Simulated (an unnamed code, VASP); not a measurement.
# Cross-check of GaS (GaS monolayer) between VASP and the unnamed code, part 2 of 3

One calculation is typed for both programs; each brings its own data sets and cutoff. How far apart do they land?

VASP 6.6.1 and the unnamed code.

So far: The structure; VASP: band structure, PBE with D3(BJ).

**3. The unnamed code: band structure, PBE with D3(BJ)**

Level of this step: the unnamed code beside VASP: Kohn-Sham DFT, plane waves, PBE with D3(BJ) (unnamed code).

The unnamed code runs on its default PAW (the set named soft_2) files.

The same cell, functional, mesh and smearing now go to the unnamed code, which takes its cutoff from its data sets.

Contents of input.yaml:

```yaml
crystal:
  lattice:
    - [3.6031627754, 0.0, 0.0]
    - [-1.8015813877, 3.1204304975, 0.0]
    - [0.0, 0.0, 22.0]
  atoms:
    - { symbol: Ga, position: [0.3333333333, 0.6666666667, 0.4442858712] }
    - { symbol: Ga, position: [0.3333333333, 0.6666666667, 0.5557141288] }
    - { symbol: S, position: [0.6666666667, 0.3333333333, 0.3942470002] }
    - { symbol: S, position: [0.6666666667, 0.3333333333, 0.6057529998] }
hamiltonian:
  xc: pbe
  pseudopotentials: { kind: paw }
  dispersion: d3bj
kpoints:
  mp_grid: { grid: [12, 12, 1] }
  band_path:
    path:
      - [0.0, 0.0, 0.0]
      - [0.03846, 0.0, 0.0]
      - [0.07692, 0.0, 0.0]
      - [0.15385, 0.0, 0.0]
      - [0.19231, 0.0, 0.0]
      - [0.26923, 0.0, 0.0]
      - [0.30769, 0.0, 0.0]
      - [0.34615, 0.0, 0.0]
      - [0.42308, 0.0, 0.0]
      - [0.46154, 0.0, 0.0]
      - [0.5, 0.0, 0.0]
      - [0.48718, 0.02564, 0.0]
      - [0.47436, 0.05128, 0.0]
      - [0.44872, 0.10256, 0.0]
      - [0.4359, 0.12821, 0.0]
      - [0.41026, 0.17949, 0.0]
      - [0.39744, 0.20513, 0.0]
      - [0.37179, 0.25641, 0.0]
      - [0.35897, 0.28205, 0.0]
      - [0.34615, 0.30769, 0.0]
      - [0.33333, 0.33333, 0.0]
      - [0.30769, 0.30769, 0.0]
      - [0.25641, 0.25641, 0.0]
      - [0.23077, 0.23077, 0.0]
      - [0.20513, 0.20513, 0.0]
      - [0.15385, 0.15385, 0.0]
      - [0.12821, 0.12821, 0.0]
      - [0.10256, 0.10256, 0.0]
      - [0.07692, 0.07692, 0.0]
      - [0.05128, 0.05128, 0.0]
      - [0.0, 0.0, 0.0]
    npoints: 1
scf:
  occupations: { method: gaussian, width: 0.03 }
  n_extra_bands: 8
efield:
  axis: 3
  dipole_correction: true
  ramp_width: 0.04
output:
  forces: true
  eigenvalues: true
  write_density: true
  write_potential: true
  elf: true
  volumetric_format: npy
```

Started as:

```sh
$ dft run input.yaml --threads 4 --pin off --max-ram 9216MiB --backend cpu --events-out ev --progress --plain --runs-dir out
```

Numbers of over 12 decimals in the logs are rounded to 6 here.

The log of the run:

```text
scf.n_extra_bands = 8 over 19 filled bands (N_el = 38.0): the run solves 27 bands
Engine: dft, aarch64-unknown-linux-gnu
Pseudopotentials: kind: paw
Pseudopotential: Ga, paw, valence charge 13, recommended cutoff 420 eV (normal), Ga.paw
Pseudopotential: S, paw, valence charge 6, recommended cutoff 420 eV (normal), S.paw
Functional definition: PBE
  parameter kappa = 0.804
  parameter beta = 0.066725
  exchange = pbe_x(kappa = kappa, mu = beta*pi^2/3)
  correlation = pbe_c(beta = beta)
Crystal: 4 atoms, lattice volume = 247.355 Å³
Basis set: ecut = 420 eV, 4777 PW (Γ), exchange–correlation on 50×50×300 points (8 copies of the dense FFT grid, shifted against one another)
Bands: 27, of which v1, the nominal top of the filled ones, is band 19 counted from 1 (18 counted from 0)
Symmetry: 6 space group operations
k-points: 19 of 144 (time reversal used)
Non-local potential: Ga, projectors of the file, l = 0: 2, l = 1: 2, l = 2: 3, l = 3: 1
Non-local potential: S, projectors of the file, l = 0: 2, l = 1: 2, l = 2: 2
PAW form: soft (Blöchl's): semilocal exchange-correlation on the pseudo side does not see the compensation charge
PAW one-centre angular grid: Ga, 590 points (default); XC on 64 Gauss nodes
PAW one-centre angular grid: S, 110 points (default); XC on 64 Gauss nodes
Initial density: superposition of atomic densities (neutral atoms: chi_scale 0, normalization atom), corrected by the library's trained network
Initial wavefunctions: pseudopotential atomic-orbital guess
Functional: x = pbe(κ = 0.804, μ = 0.219515), c = pbe(β = 0.066725)
SCF iter   1: F=—  HF=-9373.624981 eV  |F-HF|=—  |Δ(HF+E_count)|=         —  Δρ=1.03e-3  dr2=2.74e-3  ethr=1.77e-3  p=0.000 e·Å  D=3.98e-14 V/Å  ΔV_dip=-0.00 eV  dr2_dipole=7.47e-8  V_vac-E_F(+/−)=5.14/5.14 eV  ⟨swp⟩=7.5  Hψ=2736  notcnv=0  defer=2
efield: sawtooth ramp at fractional position 0.9800 (placed from the atoms, in the widest stretch of the axis that holds none; the zero of the levels goes with the place), width 0.0400; the density the first Hamiltonian is built on has a dipole p = 0.000 e·Å; the dipole correction subtracts the counter field D = 3.98e-14 V/Å, which shifts the + side's vacuum level by -0.00 eV against the − side's; the planar-averaged density in the ramp window peaks in size at 1.4e-5 e/Å³
preconditioner: auto → none  [insulator: Δε(μ)=2.536 eV  Ē_g=15.491 eV  σ=0.030 eV  W_gap=1.00  n_scr=12 (ndim 8)  ℏωp=14.6 eV  f_vac=0.634  D(μ)=0.00/eV (n_scr^D=0)  ε∞_Penn≈1.9]
SCF iter   2: F=—  HF=-9373.622888 eV  |F-HF|=—  |Δ(HF+E_count)|=   2.09e-3  Δρ=4.55e-4  dr2=7.34e-4  ethr=7.22e-6  p=-0.000 e·Å  D=-1.65e-4 V/Å  ΔV_dip=0.00 eV  dr2_dipole=1.10e-6  V_vac-E_F(+/−)=5.08/5.07 eV  ⟨swp⟩=2.1  Hψ=1120  notcnv=0  defer=45
SCF iter   3: F=—  HF=-9373.623203 eV  |F-HF|=—  |Δ(HF+E_count)|=   3.16e-4  Δρ=2.79e-4  dr2=7.04e-4  ethr=1.93e-6  p=0.001 e·Å  D=4.52e-4 V/Å  ΔV_dip=-0.01 eV  dr2_dipole=9.45e-6  V_vac-E_F(+/−)=5.06/5.07 eV  ⟨swp⟩=2.2  Hψ=879  notcnv=0  defer=45
SCF iter   4: F=—  HF=-9373.623218 eV  |F-HF|=—  |Δ(HF+E_count)|=   1.45e-5  Δρ=1.13e-4  dr2=1.00e-4  ethr=1.85e-6  p=-0.001 e·Å  D=-6.27e-4 V/Å  ΔV_dip=0.01 eV  dr2_dipole=1.82e-5  V_vac-E_F(+/−)=5.04/5.02 eV  ⟨swp⟩=2.2  Hψ=586  notcnv=0  defer=45
SCF iter   5: F=—  HF=-9373.623257 eV  |F-HF|=—  |Δ(HF+E_count)|=   3.97e-5  Δρ=7.49e-5  dr2=9.40e-5  ethr=2.63e-7  p=0.001 e·Å  D=8.24e-4 V/Å  ΔV_dip=-0.02 eV  dr2_dipole=3.13e-5  V_vac-E_F(+/−)=5.01/5.03 eV  ⟨swp⟩=2.0  Hψ=570  notcnv=0  defer=45
SCF iter   6: F=—  HF=-9373.623349 eV  |F-HF|=—  |Δ(HF+E_count)|=   9.13e-5  Δρ=3.41e-5  dr2=3.49e-6  ethr=2.47e-7  p=0.000 e·Å  D=1.11e-4 V/Å  ΔV_dip=-0.00 eV  dr2_dipole=5.73e-7  V_vac-E_F(+/−)=5.02/5.02 eV  ⟨swp⟩=1.4  Hψ=481  notcnv=0  defer=45
SCF iter   7: F=—  HF=-9373.623355 eV  |F-HF|=—  |Δ(HF+E_count)|=   5.98e-6  Δρ=1.05e-5  dr2=1.69e-7  ethr=9.19e-9  p=0.000 e·Å  D=1.48e-5 V/Å  ΔV_dip=-0.00 eV  dr2_dipole=1.43e-8  V_vac-E_F(+/−)=5.02/5.02 eV  ⟨swp⟩=2.0  Hψ=620  notcnv=0  defer=45
iter 8 met the thresholds in force, and the SCF goes on: an eigenvalue changes by 10.48 meV, over its tolerance of 10.00 meV (output.eigenvalues, Limitations)
SCF iter   8: F=-9373.623355 eV  HF=-9373.623355 eV  |F-HF|=2.86e-8  |Δ(HF+E_count)|=   6.00e-7  Δρ=3.07e-6  dr2=1.14e-8  ethr=2.63e-10  p=0.000 e·Å  D=1.31e-6 V/Å  ΔV_dip=-0.00 eV  dr2_dipole=1.50e-10  V_vac-E_F(+/−)=5.02/5.02 eV  ⟨swp⟩=17.2  Hψ=4380  notcnv=0
SCF iter   9: F=-9373.623355 eV  HF=-9373.623355 eV  |F-HF|=1.07e-10  |Δ(HF+E_count)|=   3.18e-8  Δρ=5.10e-7  dr2=7.80e-10  ethr=3.00e-11  p=-0.000 e·Å  D=-3.80e-8 V/Å  ΔV_dip=0.00 eV  dr2_dipole=9.70e-13  V_vac-E_F(+/−)=5.02/5.02 eV  ⟨swp⟩=9.1  Hψ=3356  notcnv=0
SCF 1 converged in 9 iterations: F = -9373.623355 eV  dr2 = 7.80e-10
  greatest PAW one-centre occupation: 0.995 electrons in one spin orbital (limit 2), on the Ga atom at site 0 (counted from 0), in its partial waves of l = 2
NSCF: frozen V_eff on 31 k-points
efield: sawtooth ramp at fractional position 0.9800 (kept from the solve that this one continues, or follows in the run), width 0.0400; the density the first Hamiltonian is built on has a dipole p = -0.000 e·Å; the dipole correction subtracts the counter field D = -3.80e-8 V/Å, which shifts the + side's vacuum level by +0.00 eV against the − side's; the planar-averaged density in the ramp window peaks in size at 7.8e-6 e/Å³
WARN: The output density's exchange-correlation potential varies sharply where the density is thin. Do not read a vacuum level from v_tot or v_xc, or from such a field of the output density. On a cell that repeats whose density bears no net charge and no dipole along the vacuum's axis use v_es (v_loc + v_h of the components); under efield.dipole_correction with no amplitude use v_es + v_field, which holds any externa [...]
SCF converged after 9 iterations
an eigenvalue changed by more than its tolerance at an iteration that met the thresholds in force, so the SCF went on 1 time: the last check found none over its tolerance
Free energy (F): -9373.623355 eV
Harris-Foulkes:  -9373.623355 eV  (|F-HF|=1.07e-10)
Internal energy: -9373.623355 eV  (E = F + TS)
E sigma→0 (E₀):  -9373.623355 eV
Fermi energy:    -0.871263 eV
Dipole field:    D = -0.000001 V/Å  (p = -0.000002 e·Å, saw-weighted, corrected)
Work function:   Φ+ = 5.0209 eV   Φ− = 5.0209 eV
Levels:          The Fermi level and band energies are counted from a zero that moves with the ramp; work functions are not
--- Per-component energies (eV) ---
  E_band       = -451.201529
  E_kinetic    = 443.155851
  E_local      = -27010.295893  (includes V_loc(G=0)·N_el)
  E_nonlocal   = 907.602299
  E_hartree    = 13165.897556
  E_xc         = -331.231090
  E_vxc        = -289.256557  (∫ρ·V_xc dr)
  E_paw        = -5179.372396  (= ΣΔE_a)
  E_vpaw       = -834.203850  (= ΣTr[D̂ρ^β])
  E_aug_tail   = -0.000218  (compensation charges beyond the density's cutoff)
  E_efield     = 0.000000  (sawtooth field / dipole correction)
  E_vefield    = 0.000000  (∫n·V_field dr)
  E_ewald      = 8631.453929
  E_disp       = -0.833393  (pairwise vdW)
  E_smearing   = -0.000000  (= −TS)
  E_closure    = 0.000000  (closes the sum)
  Σ components = -9373.623355   (vs F -9373.623355, Δ=0.00e0)
--- Forces (eV/Å), atoms counted from 1 ---
  atom   1  Ga     0.00000000    -0.00000000    -0.10861438
  atom   2  Ga     0.00000000    -0.00000000     0.10861295
  atom   3  S      0.00000000     0.00000000     0.12014878
  atom   4  S      0.00000000     0.00000000    -0.12014908
  max |Σ_I F_I| component: 1.73e-6 eV/Å
--- Band table (eV; the first three rows and the last of 19) ---
  k-point 0: bands = [... 15 lower, -2.9305, -2.8347, -2.8347, -2.2481, 0.4224, 1.5147, 3.2418, 3.2418, ... 4 higher]
  k-point 1: bands = [... 15 lower, -3.3094, -3.0409, -2.9324, -2.1807, 0.8165, 1.8927, 2.9013, 3.3710, ... 4 higher]
  k-point 2: bands = [... 15 lower, -4.1102, -3.3171, -3.1794, -2.1473, 1.3614, 1.7643, 3.1240, 3.6408, ... 4 higher]
  k-point 18: bands = [... 15 lower, -5.7975, -4.2896, -3.6643, -3.4914, 0.6050, 1.7059, 2.8181, 3.6546, ... 4 higher]
```

Wall time 7.1 s (4 threads of Arm Neoverse V1, shared host); peak memory 0.54 GiB; 27 s of CPU time.

In the SCF lines HF is the Harris–Foulkes energy and dr2 the Hartree energy of the density residual, in eV; the loop may stop once dr2 is under the threshold and the program's other checks hold. Hψ counts applications of the Hamiltonian.

**4. Comparison**

Known differences besides the potentials themselves: the data sets hold 38 valence electrons in the unnamed code (default PAW (the set named soft_2) files) and 18 in VASP; the cutoff is 420 eV in the unnamed code and 350 eV in VASP (PREC = Normal); VASP leaves aspherical gradient terms in its spheres out (LASPH is not set), the unnamed code keeps them. Total energies have different zeros and are not compared.

Both answers:

```tsv
quantity	unnamed code	VASP	difference
gap over the path points (eV)	2.544	2.541	+0.002
```

Levels at points of the path, from each program's valence-band top (eV; 4 filled, then empty):

```tsv
k (reciprocal lattice)	unnamed code	VASP
0.000 0.000 0.000	-0.79 -0.69 -0.69 -0.10 2.56 3.66 5.38	-0.81 -0.72 -0.72 -0.11 2.60 3.68 5.42
0.038 0.000 0.000	-0.81 -0.81 -0.71 -0.08 2.66 3.75 5.29	-0.83 -0.83 -0.74 -0.09 2.70 3.77 5.32
0.077 0.000 0.000	-1.11 -0.88 -0.78 -0.04 2.91 3.99 5.08	-1.13 -0.90 -0.80 -0.05 2.94 4.01 5.11
0.154 0.000 0.000	-1.86 -1.13 -0.99 0.00 3.45 4.01 5.17	-1.89 -1.15 -1.02 0.00 3.48 4.03 5.19
0.192 0.000 0.000	-2.13 -1.28 -1.13 -0.02 3.58 3.69 5.45	-2.16 -1.29 -1.15 -0.02 3.61 3.71 5.47
0.269 0.000 0.000	-2.22 -1.58 -1.40 -0.16 3.09 3.47 5.50	-2.24 -1.60 -1.43 -0.15 3.10 3.51 5.52
0.308 0.000 0.000	-2.15 -1.72 -1.53 -0.30 2.88 3.32 5.32	-2.17 -1.73 -1.55 -0.30 2.88 3.35 5.34
0.346 0.000 0.000	-2.05 -1.84 -1.64 -0.50 2.73 3.15 5.12	-2.07 -1.85 -1.66 -0.50 2.73 3.19 5.14
0.423 0.000 0.000	-2.00 -1.87 -1.79 -0.95 2.58 2.88 4.78	-2.02 -1.88 -1.82 -0.94 2.58 2.91 4.80
0.462 0.000 0.000	-2.05 -1.83 -1.81 -1.12 2.55 2.80 4.69	-2.06 -1.86 -1.82 -1.12 2.55 2.83 4.71
```

At this near-relaxed geometry the largest component of a force difference is 133 meV/Å. Among the levels compared at these points, filled levels agree within 35 meV and empty ones within 44 meV.

**5. Further runs**

Further runs change the set-up of one program: the unnamed code's method, potentials or start, or VASP's data sets, cutoff or form of LDA. The table gives the unnamed code less VASP for each quantity, since a change that brings one quantity closer may part another.

```tsv
run	r.m.s. force difference (meV/Å)	gap over the path points (eV)
as above	67	0.0024
The unnamed code's larger PAW set (cutoff 1300 eV)	67	0.0065
norm-conserving potentials (cutoff 1088 eV)	68	0.0083
```

Wall times of the further runs, in the table's order: the unnamed code 53 s and the unnamed code 25 s, on 4 threads of Arm Neoverse V1, shared host.

**6. VASP: band structure, PBE with D3(BJ), spin-orbit coupling**

Levels along a path test the potential and the projectors away from the mesh points.

Contents of INCAR:

```
SYSTEM = GaS
PREC = Normal
ENCUT = 350
EDIFF = 1E-06
NELM = 120
ISMEAR = 0
SIGMA = 0.03
LREAL = .FALSE.
ALGO = Fast
GGA = PE
IVDW = 12
LNONCOLLINEAR = .TRUE.
MAGMOM = 0 0 0 0 0 0 0 0 0 0 0 0
NBANDS = 30
GGA_COMPAT = .FALSE.
LASPH = .TRUE.
LSORBIT = .TRUE.
LWAVE = .FALSE.
LCHARG = .FALSE.
KPAR = 4
IDIPOL = 3
LDIPOL = .TRUE.
DIPOL = 0.5 0.5 0.5
```

Contents of POSCAR:

```
GaS
1.0
    3.6031627754      0.0000000000      0.0000000000
   -1.8015813877      3.1204304975      0.0000000000
    0.0000000000      0.0000000000     22.0000000000
Ga S
2 2
Direct
    0.3333333333      0.6666666667      0.4442858712
    0.3333333333      0.6666666667      0.5557141288
    0.6666666667      0.3333333333      0.3942470002
    0.6666666667      0.3333333333      0.6057529998
```

Contents of KPOINTS:

```
Automatic mesh
0
Gamma
12 12 1
0 0 0
```

Contents of KPOINTS_OPT:

```
Line mode
14
Line-mode
Reciprocal
  0.00000000   0.00000000   0.00000000 GAMMA
  0.50000000   0.00000000   0.00000000 M

  0.50000000   0.00000000   0.00000000 M
  0.33333333   0.33333333   0.00000000 K

  0.33333333   0.33333333   0.00000000 K
  0.00000000   0.00000000   0.00000000 GAMMA
```

Potentials, in the order of the species: Ga and S (PBE family, release 64).

Started as:

```sh
$ mpirun -np 4 vasp_ncl
```

The log of the run:

```text
[banner, memory and clock lines left out]
running    4 mpi-ranks, on    1 nodes
[...]
LDA part: xc-table for (Slater+PW92), standard interpolation
 POSCAR, INCAR and KPOINTS ok, starting setup
[...]
entering main loop
       N       E                     dE             d eps       ncg     rms          rms(c)
DAV:   1     0.109840475226E+03    0.10984E+03   -0.47136E+03  1884   0.634E+02
DAV:   2    -0.431193603475E+00   -0.11027E+03   -0.10543E+03  2678   0.148E+02
DAV:   3    -0.166472978338E+02   -0.16216E+02   -0.16036E+02  2400   0.617E+01
DAV:   4    -0.172021966413E+02   -0.55490E+00   -0.55309E+00  2444   0.139E+01
[...]
RMM:  18    -0.166879933532E+02   -0.10472E-05   -0.46505E-07  1761   0.327E-03    0.527E-04
RMM:  19    -0.166879991588E+02   -0.58055E-05   -0.50017E-07  1895   0.250E-03    0.672E-04
RMM:  20    -0.166879999862E+02   -0.82750E-06   -0.16508E-07  1604   0.146E-03
   1 F= -.17521306E+02 E0= -.17521306E+02  d E =-.384179E-16  mag=     0.0000    -0.0000     0.0000
 Start KPOINTS_OPT (optional k-point list driver)
k-point batch [1-31\42]
       N       E                     dE             ncg
DAV:   1    -0.847149504045E+03   -0.12481E+05     1860
DAV:   2    -0.421576765983E+04   -0.33686E+04     2740
DAV:   3    -0.469029819886E+04   -0.47453E+03     2300
DAV:   4    -0.470673308303E+04   -0.16435E+02     2432
[...]
DAV:   8    -0.470721046421E+04   -0.39039E-04     2378
DAV:   9    -0.470721046543E+04   -0.12218E-05     1694
DAV:  10    -0.470721046558E+04   -0.15216E-06     1618
k-point batch [32-42\42]
       N       E                     dE             ncg
DAV:   1     0.978312171338E+04   -0.23168E+04      676
DAV:   2     0.867864718107E+04   -0.11045E+04      966
DAV:   3     0.850239356313E+04   -0.17625E+03      856
DAV:   4     0.849633362661E+04   -0.60599E+01      936
DAV:   5     0.849616061709E+04   -0.17301E+00      904
DAV:   6     0.849615352584E+04   -0.70913E-02      992
DAV:   7     0.849615332394E+04   -0.20190E-03      904
DAV:   8     0.849615331226E+04   -0.11676E-04      896
DAV:   9     0.849615331175E+04   -0.51013E-06      704
```

Parts of OUTCAR (step 6):

```text
 Edisp (eV)   -0.83331

  Total      -0.00985    -0.00985     0.04399     0.00000     0.00000     0.00000
  in kB      -0.06378    -0.06378     0.28494     0.00000     0.00000     0.00000
  external pressure =        0.05 kB  Pullay stress =        0.00 kB

 POSITION                                       TOTAL-FORCE (eV/Angst)
 -----------------------------------------------------------------------------------
     -0.00000      2.08029      9.77429         0.000000      0.000000     -0.001384
     -0.00000      2.08029     12.22571         0.000000      0.000000      0.001384
      1.80158      1.04014      8.67343        -0.000000     -0.000000     -0.012420
      1.80158      1.04014     13.32657        -0.000000     -0.000000      0.012420
 -----------------------------------------------------------------------------------
    total drift:                                0.000011     -0.000007      0.000000

  FREE ENERGIE OF THE ION-ELECTRON SYSTEM (eV)
  ---------------------------------------------------
  free  energy   TOTEN  =       -17.5213058631 eV

  energy  without entropy=      -17.5213058631  energy(sigma->0) =      -17.52130586

[... 1 part as in an earlier step ...]

[... 2 further parts left out ...]
[key lines of the parts left out:]
E-fermi :  -3.2341
```

**7. The unnamed code: band structure, PBE with D3(BJ), spin-orbit coupling**

The same cell, functional, mesh and smearing now go to the unnamed code, which takes its cutoff from its data sets.

input.yaml: that of step 3 with these lines changed.

```diff
@@ -12,4 +12,7 @@
   xc: pbe
-  pseudopotentials: { kind: paw }
+  pseudopotentials: { kind: paw_fr }
   dispersion: d3bj
+magnetization:
+  noncollinear: true
+  spin_orbit: true
 kpoints:
@@ -52,3 +55,3 @@
   occupations: { method: gaussian, width: 0.03 }
-  n_extra_bands: 8
+  n_extra_bands: 16
 efield:
```

Started as:

```sh
$ dft run input.yaml --threads 4 --pin off --max-ram 9216MiB --backend cpu --events-out ev --progress --plain --runs-dir out
```

The log of the run:

```text
[...]
non-collinear run that drives no moment, with spin-orbit: no starting moment large enough to seed its density (crystal.atoms[].spin), no starting occupations that ask for one, no magnetisation constraint and no magnetic field, so the semilocal B_xc is pinned to zero
Crystal: 4 atoms, lattice volume = 247.355 Å³
[...]
k-point 1: bands = [... 34 lower, -2.9313, -2.9313, -2.1788, -2.1788, 0.8168, 0.8168, 1.8909, 1.8909, ... 12 higher]
  k-point 2: bands = [... 34 lower, -3.1801, -3.1801, -2.1463, -2.1463, 1.3616, 1.3616, 1.7626, 1.7626, ... 12 higher]
  k-point 18: bands = [... 34 lower, -3.6718, -3.6574, -3.5017, -3.4816, 0.5953, 0.6156, 1.6926, 1.7199, ... 12 higher]
[key lines of the parts left out:]
SCF converged after 10 iterations
Magnetization: |M| = 0.0000 μB,  M = (+0.0000, +0.0000, +0.0000) μB
Free energy (F): -9373.795134 eV
Fermi energy:    -0.870170 eV
Dipole field:    D = 0.000019 V/Å  (p = 0.000026 e·Å, saw-weighted, corrected)
Work function:   Φ+ = 5.0194 eV   Φ− = 5.0198 eV
```

Elapsed: 53 s, on 4 threads; peak memory 1.5 GiB; 3.5 min of CPU time.

(Part 2 of 3 ends here.)

[Lines on the potential files, build, host, timing and source positions are cut from VASP's logs without a mark.]

[Logs are printed without paths, hosts, clocks, repeated set-up lines and the standing remarks that a program may print on its own settings, such as how far it seeks lower states.]

[Hosts, paths, dates, database ids (printed as entryN), source tags and the programs' standing remarks are cut or masked in the printed files.]
